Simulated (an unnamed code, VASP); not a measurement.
## Cross-check of BiAs between VASP and the unnamed code

Aim: how closely do two programs agree when they are given the same cell, functional and k mesh? Of the first pair: The structure shown is the start of the unnamed-code relaxation below; VASP solves that cell, so the two are compared at the walk's first step.

Main program and level: unnamed code; plane waves, with VASP 6.6.1 beside it; PBEsol.

## Step 1: The starting structure

The cell holds 2 atoms: 1 As and 1 Bi. Cell: a = 3.847 Å, b = 3.847 Å, c = 30.100 Å, α = 90.0°, β = 90.0°, γ = 120.0°. Vacuum lies along c.

## Step 2: unnamed code: relaxation, PBEsol

The unnamed code runs on its PAW soft_1 files.

The two programs are compared at the cell with which this relaxation starts, whose forces are those of its first step.

Input file input.yaml:

```yaml
crystal:
  lattice:
    - [3.847154442, 0.0, 0.0]
    - [-1.923577221, 3.3317334791, 0.0]
    - [0.0, 0.0, 30.1]
  atoms:
    - { symbol: As, position: [0.3333333333, 0.6666666667, 0.4757597097] }
    - { symbol: Bi, position: [0.6666666667, 0.3333333333, 0.5242402903] }
  periodic: [true, true, false]
kpoints:
  mp_grid: { grid: [6, 6, 1] }
hamiltonian:
  xc: pbesol
  pseudopotentials: { kind: paw, paw: { folder: soft_1 }, xc_functional: pbe }
scf:
  occupations: { method: fermi_dirac, width: 0.02 }
relax:
  f_tol: 0.01
  max_steps: 100
  cell: {}
```

Started as:

```bash
dft run input.yaml --threads 4 --pin off --max-ram 17510MiB --backend cpu --events-out ev --progress --plain --runs-dir out
```

Numbers of over 12 decimals in the logs are rounded to 6 here.

What it wrote:

```text
Engine: dft, x86_64-unknown-linux-gnu
Pseudopotentials: kind: paw
Pseudopotential: As, paw, valence charge 15, recommended cutoff 420 eV (normal), soft_1/As.paw
Pseudopotential: Bi, paw, valence charge 15, recommended cutoff 420 eV (normal), soft_1/Bi.paw
Functional definition: PBEsol
  exchange = pbesol_x
  correlation = pbesol_c
Crystal: 2 atoms, lattice volume = 385.813 Å³
Basis set: ecut = 420 eV, 7517 PW (Γ), exchange–correlation on 54×54×432 points (8 copies of the dense FFT grid, shifted against one another)
Bands: 19, of which v1, the nominal top of the filled ones, is band 15 counted from 1 (14 counted from 0)
Symmetry: 6 space group operations
Space group: P3m1 (ITA 156), of the structure as read, at distance tolerance 7.3e-5 Å
k-points: 7 of 36 (time reversal used)
Non-local potential: As, projectors of the file, l = 0: 2, l = 1: 2, l = 2: 3, l = 3: 1
Non-local potential: Bi, projectors of the file, l = 0: 2, l = 1: 2, l = 2: 2, l = 3: 1
PAW form: soft (Blöchl's): semilocal exchange-correlation on the pseudo side does not see the compensation charge
PAW frozen core: As, regenerated for the run's functional, and the local potential with it (the file was generated under x = pbe(κ = 0.804, μ = 0.219515), c = pbe(β = 0.066725))
PAW frozen core: Bi, regenerated for the run's functional, and the local potential with it (the file was generated under x = pbe(κ = 0.804, μ = 0.219515), c = pbe(β = 0.066725))
PAW one-centre angular grid: As, 590 points (default); XC on 64 Gauss nodes
PAW one-centre angular grid: Bi, 590 points (default); XC on 64 Gauss nodes
Initial density: superposition of atomic densities (neutral atoms: chi_scale 0, normalization atom)
Initial wavefunctions: pseudopotential atomic-orbital guess
Functional: x = pbesol(κ = 0.804, μ = 0.123457), c = pbesol(β = 0.046)
SCF iter   1: F=—  HF=-17057.215797 eV  |F-HF|=—  |Δ(HF+E_count)|=         —  Δρ=1.09e-2  dr2=1.47e0  ethr=3.10e-3  ⟨swp⟩=14.0  Hψ=1131  notcnv=0
preconditioner: auto → none  [insulator: Δε(μ)=1.591 eV  Ē_g=9.360 eV  σ=0.020 eV  W_gap=1.00  n_scr=16 (ndim 8)  ℏωp=6.0 eV  f_vac=0.797  D(μ)=0.00/eV (n_scr^D=0)  ε∞_Penn≈1.4]
SCF iter   2: F=—  HF=-17058.220876 eV  |F-HF|=—  |Δ(HF+E_count)|=    1.01e0  Δρ=1.50e-2  dr2=1.13e1  ethr=3.10e-3  ⟨swp⟩=6.1  Hψ=415  notcnv=0  recentre
SCF iter   3: F=—  HF=-17057.048021 eV  |F-HF|=—  |Δ(HF+E_count)|=    1.17e0  Δρ=6.72e-3  dr2=4.34e-1  ethr=3.10e-3  ⟨swp⟩=4.7  Hψ=454  notcnv=0
SCF iter   4: F=—  HF=-17056.987612 eV  |F-HF|=—  |Δ(HF+E_count)|=   6.04e-2  Δρ=2.96e-3  dr2=2.54e-2  ethr=1.45e-3  ⟨swp⟩=3.3  Hψ=202  notcnv=0
SCF iter   5: F=—  HF=-17056.983550 eV  |F-HF|=—  |Δ(HF+E_count)|=   4.06e-3  Δρ=3.98e-4  dr2=2.14e-3  ethr=8.45e-5  ⟨swp⟩=4.7  Hψ=289  notcnv=0
SCF iter   6: F=—  HF=-17056.983264 eV  |F-HF|=—  |Δ(HF+E_count)|=   2.86e-4  Δρ=1.99e-4  dr2=5.92e-5  ethr=7.15e-6  ⟨swp⟩=2.7  Hψ=242  notcnv=0
SCF iter   7: F=—  HF=-17056.983311 eV  |F-HF|=—  |Δ(HF+E_count)|=   4.63e-5  Δρ=6.77e-5  dr2=8.53e-6  ethr=1.97e-7  ⟨swp⟩=3.0  Hψ=271  notcnv=0
SCF iter   8: F=—  HF=-17056.983313 eV  |F-HF|=—  |Δ(HF+E_count)|=   2.15e-6  Δρ=1.17e-5  dr2=5.73e-7  ethr=2.84e-8  ⟨swp⟩=3.6  Hψ=279  notcnv=0
SCF iter   9: F=—  HF=-17056.983313 eV  |F-HF|=—  |Δ(HF+E_count)|=   2.81e-8  Δρ=4.19e-6  dr2=1.35e-7  ethr=3.33e-10  ⟨swp⟩=7.1  Hψ=604  notcnv=0
SCF iter  10: F=-17056.983313 eV  HF=-17056.983313 eV  |F-HF|=3.67e-10  |Δ(HF+E_count)|=   1.52e-9  Δρ=4.21e-7  dr2=6.96e-10  ethr=3.33e-10  ⟨swp⟩=5.0  Hψ=436  notcnv=0
SCF 1 converged in 10 iterations: F = -17056.983313 eV  dr2 = 6.96e-10
  greatest PAW one-centre occupation: 0.999 electrons in one spin orbital (limit 2), on the As atom at site 0 (counted from 0), in its partial waves of l = 2
relax step   1: F+E_penalty+E_count = -17056.98331284 eV  Δ(F+E_penalty+E_count) = +0.000e0 eV  max|allowed force component| = 1.300e0 eV/Å  Δτ_max = 0.0000 Å  P = +2.384 N/m  Ω = 385.813 Å³  fix = [c, alpha, beta]  reactions: c +0.000 N/m  (10 SCF iters, dr2 threshold 1.00e-7 eV, accepted)
[...]
relax step   4: F+E_penalty+E_count = -17057.07557121 eV  Δ(F+E_penalty+E_count) = -6.537e-3 eV  max|allowed force component| = 4.402e-2 eV/Å  Δτ_max = 0.0161 Å  P = +0.144 N/m  Ω = 399.716 Å³  energy of the carried Pulay correction = -2.200e-4 eV  fix = [c, alpha, beta]  reactions: c +0.000 N/m  (6 SCF iters, dr2 threshold 2.00e-7 eV, accepted)
[...]
relax step   5: F+E_penalty+E_count = -17057.07616760 eV  Δ(F+E_penalty+E_count) = -5.964e-4 eV  max|allowed force component| = 1.026e-2 eV/Å  Δτ_max = 0.0048 Å  P = +0.052 N/m  Ω = 402.042 Å³  energy of the carried Pulay correction = -2.561e-4 eV  fix = [c, alpha, beta]  reactions: c +0.000 N/m  (6 SCF iters, dr2 threshold 1.21e-7 eV, accepted)
[...]
relax step   6: F+E_penalty+E_count = -17057.07619506 eV  Δ(F+E_penalty+E_count) = -2.746e-5 eV  max|allowed force component| = 4.361e-3 eV/Å  Δτ_max = 0.0003 Å  P = +0.009 N/m  Ω = 402.696 Å³  energy of the carried Pulay correction = -2.662e-4 eV  fix = [c, alpha, beta]  reactions: c +0.000 N/m  (6 SCF iters, dr2 threshold 6.57e-9 eV, accepted)
[...]
relax step   7: F+E_penalty+E_count = -17057.07646533 eV  Δ(F+E_penalty+E_count) = -2.703e-4 eV  max|allowed force component| = 4.258e-3 eV/Å  Δτ_max = 0.0000 Å  P = +0.010 N/m  Ω = 402.696 Å³  fix = [c, alpha, beta]  reactions: c +0.000 N/m  stress off target by 9.75e-3 N/m on what of the cell is left free  SCF on the basis re-selected at this cell (its energy is not comparable with the rows above)  (8 SCF iters)
basis re-selected at this cell: Δ(F+E_penalty+E_count) = -2.703e-4 eV, ΔP = +0.001 N/m vs the last step (what re-selecting the basis moved, of the pressure what is left beyond the Pulay correction that the steps carried, after the strain that the cell walked since its last selection, with what the two solves' SCF thresholds leave and, on support functions, any second-order correction that the steps lacked; it is no m [...]
SCF converged after 8 iterations
Free energy (F): -17057.076465 eV
Harris-Foulkes:  -17057.076465 eV  (|F-HF|=2.25e-8)
Internal energy: -17057.076465 eV  (E = F + TS)
E sigma→0 (E₀):  -17057.076465 eV
Fermi energy:    -4.203197 eV
--- Per-component energies (eV) ---
  E_band       = -768.433413
  E_kinetic    = 350.995975
  E_local      = -42827.756883  (includes V_loc(G=0)·N_el)
  E_nonlocal   = 18.478314
  E_hartree    = 21150.991354
  E_xc         = -218.948680
  E_vxc        = -202.698656  (∫ρ·V_xc dr)
  E_paw        = -12480.953383  (= ΣΔE_a)
  E_vpaw       = -409.435206  (= ΣTr[D̂ρ^β])
  E_aug_tail   = 0.000204  (compensation charges beyond the density's cutoff)
  E_ewald      = 16949.060409
  E_core_change = 1.056224  (= ΣΔE_core)
  E_smearing   = -0.000000  (= −TS)
  E_closure    = 0.000000  (closes the sum)
  Σ components = -17057.076465   (vs F -17057.076465, Δ=0.00e0)
--- Forces (eV/Å), atoms counted from 1 ---
  atom   1  As     0.00000000     0.00000000    -0.00425776
  atom   2  Bi     0.00000000    -0.00000000     0.00425784
  max |Σ_I F_I| component: 7.72e-8 eV/Å
--- 2D stress c σ (N/m, compression-positive) ---
        0.009752      -0.000000       0.000000
       -0.000000       0.009752      -0.000000
        0.000000      -0.000000       0.000000
  P = ½ c Tr σ = 0.0098 N/m
--- Relaxed structure (6 steps of the walk, 5 accepted, 1 SCFs on fresh bases) ---
  F+E_penalty+E_count = -17057.07646533 eV   max|allowed force component| = 4.258e-3 eV/Å   (the final SCF, on the basis selected at the relaxed cell)
  cell:  # Å, volume = 402.6962 Å³
    - [3.930431, 0.0, 0]
    - [-1.965216, 3.403853, 0]
    - [0, 0, 30.1]
  atoms:
    - { symbol: As, position: [0.333333, 0.666667, 0.474336] }
    - { symbol: Bi, position: [0.666667, 0.333333, 0.525664] }
```

Elapsed: 6.5 s, on 4 threads of Intel Xeon 6975P-C (Granite Rapids), shared host; peak memory 0.66 GiB.

## Step 3: VASP: single point, PBEsol, start cell, pair 1

The same cell, functional, mesh and smearing now go to VASP, with its own data sets.

Lines of VASP's logs that name or quote its potential files are left out.

Input file INCAR:

```
SYSTEM = BiAs
PREC = Accurate
ENCUT = 400
EDIFF = 1E-06
NELM = 120
ISMEAR = -1
SIGMA = 0.02
LREAL = .FALSE.
ALGO = Normal
GGA = PS
NBANDS = 16
LORBIT = 11
LWAVE = .FALSE.
LCHARG = .FALSE.
ISIF = 2
LDIPOL = .TRUE.
IDIPOL = 3
DIPOL = 0.5 0.5 0.5
LVHAR = .TRUE.
LASPH = .TRUE.
GGA_COMPAT = .FALSE.
EFERMI = MIDGAP
NELMDL = -8
```

Input file POSCAR:

```
BiAs
1.0
    3.8471540000      0.0000000000      0.0000000000
   -1.9235770000      3.3317330000      0.0000000000
    0.0000000000      0.0000000000     30.1000000000
As Bi
1 1
Direct
    0.3333334334      0.6666668668      0.4757597010
    0.6666667167      0.3333334334      0.5242402990
```

Input file KPOINTS:

```
Automatic mesh
0
Gamma
6 6 1
0 0 0
```

Potentials, in the order of the species: As and Bi_d (PBE family, release 64).

Started as:

```bash
mpirun -np 1 vasp_std
```

What it wrote:

```text
[banner, memory and clock lines left out]
running    1 mpi-ranks, on    1 nodes
 distrk:  each k-point on    1 cores,    1 groups
 distr:  one band on    1 cores,    1 groups

 POSCAR found type information on POSCAR AsBi
 POSCAR found :  2 types and       2 ions
|                                                                             |
|               ----> ADVICE to this user running VASP <----                  |
|                                                                             |
|     You enforced a specific xc type in the INCAR file but a different       |
|     [... a line on the potential file left out ...]
|     I HOPE YOU KNOW WHAT YOU ARE DOING!                                     |
|                                                                             |

 LDA part: xc-table for (Slater+PW92), standard interpolation
 POSCAR, INCAR and KPOINTS ok, starting setup
 FFT: planning ... GRIDC
 FFT: planning ... GRID_SOFT
 FFT: planning ... GRID
 WAVECAR not read
 entering main loop
       N       E                     dE             d eps       ncg     rms          rms(c)
DAV:   1     0.120642452824E+03    0.12064E+03   -0.72482E+03   288   0.696E+02
DAV:   2     0.532080256278E+00   -0.12011E+03   -0.11656E+03   272   0.223E+02
DAV:   3    -0.889934138588E+01   -0.94314E+01   -0.94090E+01   296   0.697E+01
DAV:   4    -0.913289293111E+01   -0.23355E+00   -0.23352E+00   328   0.128E+01
DAV:   5    -0.913568085222E+01   -0.27879E-02   -0.27879E-02   344   0.103E+00
DAV:   6    -0.913576064130E+01   -0.79789E-04   -0.79789E-04   352   0.114E-01
DAV:   7    -0.913576270996E+01   -0.20687E-05   -0.20686E-05   360   0.217E-02
DAV:   8    -0.913576276567E+01   -0.55713E-07   -0.55885E-07   296   0.283E-03    0.280E+00
DAV:   9    -0.891761343381E+01    0.21815E+00   -0.12102E+00   336   0.498E+00    0.173E+00
DAV:  10    -0.889856692915E+01    0.19047E-01   -0.14552E-01   256   0.181E+00    0.828E-01
DAV:  11    -0.889113292876E+01    0.74340E-02   -0.24718E-02   296   0.888E-01    0.122E-01
DAV:  12    -0.889078456652E+01    0.34836E-03   -0.27393E-03   296   0.301E-01    0.849E-02
DAV:  13    -0.889063825631E+01    0.14631E-03   -0.10219E-03   280   0.188E-01    0.287E-02
DAV:  14    -0.889062513609E+01    0.13120E-04   -0.17170E-04   288   0.597E-02    0.200E-02
[...]
DAV:  18    -0.889094957817E+01   -0.46139E-04   -0.34673E-06   272   0.117E-02    0.241E-03
DAV:  19    -0.889101569137E+01   -0.66113E-04   -0.53762E-06   232   0.747E-03    0.155E-03
DAV:  20    -0.889103027426E+01   -0.14583E-04   -0.36642E-07   248   0.357E-03    0.115E-03
DAV:  21    -0.889104212056E+01   -0.11846E-04   -0.50155E-07   200   0.240E-03    0.609E-04
DAV:  22    -0.889104660821E+01   -0.44876E-05   -0.12084E-07   240   0.141E-03    0.294E-04
DAV:  23    -0.889104817411E+01   -0.15659E-05   -0.27121E-08   232   0.757E-04    0.116E-04
DAV:  24    -0.889105017660E+01   -0.20025E-05   -0.60570E-08   184   0.514E-04    0.926E-05
DAV:  25    -0.889105051081E+01   -0.33421E-06   -0.50936E-09   224   0.296E-04
   1 F= -.88910505E+01 E0= -.88910505E+01  d E =-.123803E-14
```

[end of part 1 of 2]

[Lines on the potential files, build, host, timing and source positions are cut from VASP's logs without a mark.]

[Logs are printed without paths, hosts, clocks, repeated set-up lines and the standing remarks that a program may print on its own settings, such as how far it seeks lower states.]

[Hosts, paths, dates, database ids (printed as entryN), source tags and the programs' standing remarks are cut or masked in the printed files.]

[VASP runs that did not converge can be left out without a line of their own.]
